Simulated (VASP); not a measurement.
Computed with AM05 GGA, VASP's PBE PAW potentials (set 64) (plane waves; VASP).

VASP input:

**KPOINTS**
```
k-points along high-symmetry lines
10
Line-mode
Reciprocal
  0.000000   0.000000   0.000000 ! GAMMA
 -0.000000   0.500000   0.000000 ! M

 -0.000000   0.500000   0.000000 ! M
 -0.333333   0.666667   0.000000 ! K

 -0.333333   0.666667   0.000000 ! K
  0.000000   0.000000   0.000000 ! GAMMA

  0.000000   0.000000   0.000000 ! GAMMA
  0.000000   0.000000   0.500000 ! A

  0.000000   0.000000   0.500000 ! A
 -0.000000   0.500000   0.500000 ! L

 -0.000000   0.500000   0.500000 ! L
 -0.333333   0.666667   0.500000 ! H

 -0.333333   0.666667   0.500000 ! H
  0.000000   0.000000   0.500000 ! A

 -0.000000   0.500000   0.500000 ! L
 -0.000000   0.500000   0.000000 ! M

 -0.333333   0.666667   0.500000 ! H
 -0.333333   0.666667   0.000000 ! K
```

### INCAR
```
# general
SYSTEM  = HfB2
PREC    = Accurate
ENCUT   = 520   # plane-wave cut-off (eV)
LREAL   = .FALSE.
LASPH   = .TRUE.   # aspherical one-centre terms
ICHARG  = 11   # fixed density

# electronic loop
EDIFF   = 1E-7   # SCF stop (eV)
NELM    = 100   # most electronic steps
ALGO    = Normal
LMAXMIX = 6   # l cut-off of mixed one-centre charges

# smearing
ISMEAR  = 0
SIGMA   = 0.05

# functional
GGA     = AM   # AM05

# output
LWAVE   = .FALSE.
LCHARG  = .FALSE.
LORBIT  = 11   # lm-projected
```

File POSCAR:
```
HfB2
1
    1.5618692378    -2.7052371032    -0.0000000000
    1.5618692378     2.7052371032     0.0000000000
   -0.0000000000     0.0000000000     3.4438103672
Hf B
1 2
Direct
  0.0000000000   0.0000000000   1.0000000000
  0.3333330000   0.6666670000   0.5000000000
  0.6666670000   0.3333330000   0.5000000000
```

POTCAR, in this order: Hf_pv B (PBE.64 set). Program: vasp_std. Read from the step before: CHGCAR.

What VASP printed:

OSZICAR:
```
       N       E                     dE             d eps       ncg     rms          rms(c)
DAV:   1     0.281155044867E+02    0.28116E+02   -0.85423E+03  2168   0.127E+03
DAV:   2    -0.249435802164E+02   -0.53059E+02   -0.49881E+02  2688   0.240E+02
DAV:   3    -0.265549288016E+02   -0.16113E+01   -0.15797E+01  2868   0.316E+01
DAV:   4    -0.265708454429E+02   -0.15917E-01   -0.15892E-01  2628   0.323E+00
DAV:   5    -0.265710780459E+02   -0.23260E-03   -0.23252E-03  2732   0.311E-01
DAV:   6    -0.265710833195E+02   -0.52736E-05   -0.52697E-05  2692   0.391E-02
DAV:   7    -0.265710834208E+02   -0.10126E-06   -0.10093E-06  2680   0.479E-03
DAV:   8    -0.265710834235E+02   -0.26857E-08   -0.29228E-08  1936   0.692E-04
   1 F= -.26571083E+02 E0= -.26570128E+02  d E =-.191067E-02
```

### OUTCAR
```
 val. band max:        7.9523030076   @ k =   0.0000   0.0000   0.5000

 cond. band min:       8.0075494719   @ k =   0.0000   0.0000   0.4444



 k-point     1 :       0.0000    0.0000    0.0000
  band No.  band energies     occupation
      1     -22.7935      2.00000
      2     -22.2694      2.00000
      3     -22.2694      2.00000
      4      -6.1213      2.00000
      5       4.6283      2.00000
      6       4.7525      2.00000
      7       4.7526      2.00000
      8       5.0113      2.00000
      9      11.8230      0.00000
     10      11.8230      0.00000
     11      12.5646      0.00000
     12      12.5660      0.00000

 k-point     2 :       0.0000    0.0556    0.0000
  band No.  band energies     occupation
      1     -22.7893      2.00000
      2     -22.2959      2.00000
      3     -22.2752      2.00000
      4      -6.0526      2.00000
      5       4.5575      2.00000
      6       4.6979      2.00000
      7       4.7518      2.00000
      8       4.9464      2.00000
      9      11.7737      0.00000
     10      11.7943      0.00000
     11      11.9196      0.00000
     12      12.0231      0.00000

 k-point     3 :       0.0000    0.1111    0.0000
  band No.  band energies     occupation
      1     -22.7769      2.00000
      2     -22.3713      2.00000
      3     -22.2919      2.00000
      4      -5.8500      2.00000
      5       4.0409      2.00000
      6       4.7427      2.00000
      7       4.7710      2.00000
      8       4.8863      2.00000
      9      10.9360      0.00000
     10      11.6277      0.00000
     11      11.6359      0.00000
     12      12.1280      0.00000

 k-point     4 :       0.0000    0.1667    0.0000
  band No.  band energies     occupation
      1     -22.7580      2.00000
      2     -22.4847      2.00000
      3     -22.3174      2.00000
      4      -5.5240      2.00000
      5       3.3282      2.00000
      6       4.5299      2.00000
      7       4.7108      2.00000
...
```

The density is held fixed in this step, so its total energy and stress have no physical meaning. Unless said otherwise, spin-orbit coupling is left out, though it shifts the bands of the heavy elements here.

The compound is HfB2 in the AlB2 type structure. It is a metal: the "val. band max" and "cond. band min" are only the highest filled and lowest empty states among the k-points sampled on the path, and their difference is no band gap. It was relaxed first.
